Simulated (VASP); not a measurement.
Method: LDA (Ceperley-Alder, Perdew-Zunger), VASP's LDA PAW potentials (set 64) (plane waves; VASP).

Gaps are without spin-orbit coupling.

```json
{
 "volume_per_atom": "20.03 Å³/atom",
 "band gap (over mesh and band path)": "2.62 eV",
 "smallest direct gap (over mesh and band path)": "2.62 eV",
 "hill_bulk_modulus": "75.5 GPa",
 "hill_shear_modulus": "25.4 GPa"
}
```

Question: Which relaxed crystal gives these values?
(A) Rb2Te, Fm-3m (225)
(B) ZnSiP2, I-42d (122)
(C) MgZnS2, P-4m2 (115)
(D) BaSrO2, R-3m (166)

Answer: C, MgZnS2, P-4m2 (115)
